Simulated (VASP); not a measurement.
Method: PBE GGA, VASP's PBE PAW potentials (set 64) (plane waves; VASP).

A VASP calculation is set up with these files.

**INCAR**
```
ALGO = Normal
EDIFF = 1E-7
ENCUT = 480
GGA = PE
ISIF = 2
ISMEAR = 0
LASPH = .True.
LCHARG = .False.
LMAXMIX = 4
LREAL = .False.
LWAVE = .False.
NELM = 100
PREC = Accurate
SIGMA = 0.05
SYSTEM = NaI
```

**POSCAR**
```
NaI
1
    0.0000000000     3.2566474709     3.2240809962
    3.2566474709     0.0000000000     3.2240809962
    3.2566474709     3.2566474709     0.0000000000
Na I
1 1
Direct
  0.0000000000   0.0000000000   0.0000000000
  0.5000000000   0.5000000000   0.5000000000
```

KPOINTS:
```
Automatic mesh
0
Gamma
6 6 6
0 0 0
```

POTCAR, in this order: Na_pv I (PBE.64 set). Program: vasp_std.

Output

OSZICAR:
```
       N       E                     dE             d eps       ncg     rms          rms(c)
DAV:   1     0.766582058473E+02    0.76658E+02   -0.65937E+03   660   0.106E+03
DAV:   2     0.116485883182E+01   -0.75493E+02   -0.70769E+02   698   0.229E+02
DAV:   3    -0.526720112875E+01   -0.64321E+01   -0.63880E+01   812   0.688E+01
DAV:   4    -0.544927910573E+01   -0.18208E+00   -0.18197E+00   764   0.122E+01
DAV:   5    -0.545479115916E+01   -0.55121E-02   -0.55119E-02   825   0.221E+00    0.162E+00
DAV:   6    -0.539265287433E+01    0.62138E-01   -0.88199E-02   750   0.197E+00    0.112E+00
DAV:   7    -0.538369823006E+01    0.89546E-02   -0.74242E-02   768   0.167E+00    0.591E-01
DAV:   8    -0.538581518732E+01   -0.21170E-02   -0.53275E-03   675   0.710E-01    0.155E-01
DAV:   9    -0.538578086018E+01    0.34327E-04   -0.14540E-04   747   0.133E-01    0.434E-02
DAV:  10    -0.538579561777E+01   -0.14758E-04   -0.41314E-05   753   0.788E-02    0.672E-03
DAV:  11    -0.538579601839E+01   -0.40062E-06   -0.44690E-06   714   0.238E-02    0.205E-03
DAV:  12    -0.538579627402E+01   -0.25563E-06   -0.52846E-07   726   0.607E-03    0.106E-03
DAV:  13    -0.538579632904E+01   -0.55023E-07   -0.85119E-09   507   0.981E-04
   1 F= -.53857963E+01 E0= -.53857963E+01  d E =-.188303E-20
```

File OUTCAR:
```
------------------------ aborting loop because EDIFF is reached ----------------------------------------
  FORCE on cell =-STRESS in cart. coord.  units (eV):
  Direction    XX          YY          ZZ          XY          YZ          ZX
  --------------------------------------------------------------------------------------
  Total        0.0782318      0.0782318      0.1839910      0.0000000     -0.0000000     -0.0000000
  in kB        1.8328068      1.8328068      4.3105210      0.0000000     -0.0000000     -0.0000000
  external PRESSURE =       2.6587115 kB  Pullay stress =       0.0000000 kB
  volume of cell :       68.39
      direct lattice vectors                 reciprocal lattice vectors
     0.000000000  3.256647471  3.224080996    -0.153532123  0.153532123  0.155082953
     3.256647471  0.000000000  3.224080996     0.153532123 -0.153532123  0.155082953
     3.256647471  3.256647471  0.000000000     0.153532123  0.153532123 -0.155082953
  FREE ENERGIE OF THE ION-ELECTRON SYSTEM (eV)
  ---------------------------------------------------
  free  energy   TOTEN  =        -5.3857963290 eV

  energy  without entropy=       -5.3857963290  energy(sigma->0) =       -5.38579633
```
(Selected blocks of OUTCAR.)

The compound is NaI in the rock salt structure. This cell was strained or had an atom moved on purpose.
